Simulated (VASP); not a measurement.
The input files of a VASP run:

### POSCAR
```
Na2S
1
    0.0000000000     3.3354000000     3.3354000000
    3.3354000000     0.0000000000     3.3354000000
    3.3354000000     3.3354000000     0.0000000000
Na S
2 1
Direct
  0.2500000000   0.2500000000   0.2500000000
  0.7500000000   0.7500000000   0.7500000000
  0.0000000000   0.0000000000   0.0000000000
```

INCAR:
```
SYSTEM = Na2S
PREC = Accurate
ENCUT = 400
EDIFF = 1E-6
NELM = 100
ALGO = Normal
LREAL = .FALSE.
LASPH = .TRUE.
ISMEAR = 1
SIGMA = 1.5
GGA = PE
LWAVE = .FALSE.
LCHARG = .FALSE.
ISIF = 2
```

KPOINTS:
```
Automatic mesh
0
Gamma
5 5 5
0 0 0
```

POTCAR, in this order: Na_pv S (PBE.64 set). Program: vasp_std.

Question: What happens when VASP runs on this input?

Answer: There is a fault: SIGMA is far too large. The run ends without an error. Against the sound run, the energy per atom (σ→0) increases by 0.034 eV/atom; the pressure falls by 0.23 GPa; the band gap rises by 0.01 eV.

standard output:
```
 POSCAR found type information on POSCAR NaS
 POSCAR found :  2 types and       3 ions
 Reading from existing POTCAR
 Reading from existing POTCAR
 LDA part: xc-table for (Slater+PW92), standard interpolation
 POSCAR, INCAR and KPOINTS ok, starting setup
 WAVECAR not read
 entering main loop
       N       E                     dE             d eps       ncg     rms          rms(c)
DAV:   1     0.134464581967E+03    0.13446E+03   -0.94360E+03   280   0.124E+03
DAV:   2     0.114696879616E+00   -0.13435E+03   -0.13135E+03   298   0.336E+02
DAV:   3    -0.103809376935E+02   -0.10496E+02   -0.10659E+02   340   0.943E+01
DAV:   4    -0.106022756664E+02   -0.22134E+00   -0.22061E+00   334   0.141E+01
DAV:   5    -0.106062295026E+02   -0.39538E-02   -0.39535E-02   366   0.196E+00    0.361E+00
DAV:   6    -0.979333229075E+01    0.81290E+00   -0.18247E+00   296   0.647E+00    0.280E+00
DAV:   7    -0.974432952917E+01    0.49003E-01   -0.22075E-01   304   0.233E+00    0.186E+00
DAV:   8    -0.975384822966E+01   -0.95187E-02   -0.19906E-02   286   0.127E+00    0.654E-01
DAV:   9    -0.975370715160E+01    0.14108E-03   -0.43456E-04   364   0.177E-01    0.506E-01
DAV:  10    -0.975564753315E+01   -0.19404E-02   -0.50933E-03   280   0.421E-01    0.189E-01
DAV:  11    -0.975561416453E+01    0.33369E-04   -0.12926E-04   340   0.952E-02    0.996E-02
DAV:  12    -0.975564804413E+01   -0.33880E-04   -0.13838E-04   280   0.914E-02    0.523E-02
DAV:  13    -0.975565018981E+01   -0.21457E-05   -0.78438E-06   310   0.207E-02    0.137E-02
DAV:  14    -0.975564982428E+01    0.36553E-06   -0.11599E-06   236   0.900E-03
   1 F= -.97556498E+01 E0= -.98617158E+01  d E =0.318198E+00
```

### OUTCAR
```
------------------------ aborting loop because EDIFF is reached ----------------------------------------
  FORCE on cell =-STRESS in cart. coord.  units (eV):
  Direction    XX          YY          ZZ          XY          YZ          ZX
  --------------------------------------------------------------------------------------
  Total       -0.7296232     -0.7296232     -0.7296232      0.0000000      0.0000000     -0.0000000
  in kB      -15.7519916    -15.7519916    -15.7519916      0.0000000      0.0000000     -0.0000000
  external PRESSURE =     -15.7519916 kB  Pullay stress =       0.0000000 kB
  volume of cell :       74.21
      direct lattice vectors                 reciprocal lattice vectors
     0.000000000  3.335400000  3.335400000    -0.149907058  0.149907058  0.149907058
     3.335400000  0.000000000  3.335400000     0.149907058 -0.149907058  0.149907058
     3.335400000  3.335400000  0.000000000     0.149907058  0.149907058 -0.149907058
 POSITION                                       TOTAL-FORCE (eV/Angst)
 -----------------------------------------------------------------------------------
      1.66770      1.66770      1.66770         0.000000     -0.000000      0.000000
      5.00310      5.00310      5.00310        -0.000000      0.000000      0.000000
      0.00000      0.00000      0.00000         0.000000      0.000000     -0.000000
 -----------------------------------------------------------------------------------
    total drift:                               -0.000000     -0.000000      0.000000
  FREE ENERGIE OF THE ION-ELECTRON SYSTEM (eV)
  ---------------------------------------------------
  free  energy   TOTEN  =        -9.7556498243 eV

  energy  without entropy=      -10.0738476603  energy(sigma->0) =       -9.86171577
```
(Selected blocks of OUTCAR.)

To mend it, set ISMEAR = 0, set SIGMA = 0.05.

The mended run (PBE GGA, plane waves, VASP's PBE PAW potentials (set 64)) converges, and its OSZICAR ends with
```
   1 F= -.99630992E+01 E0= -.99630992E+01  d E =-.258291E-16
```

The compound is Na2S in the antifluorite structure. The cell was not relaxed at this level.
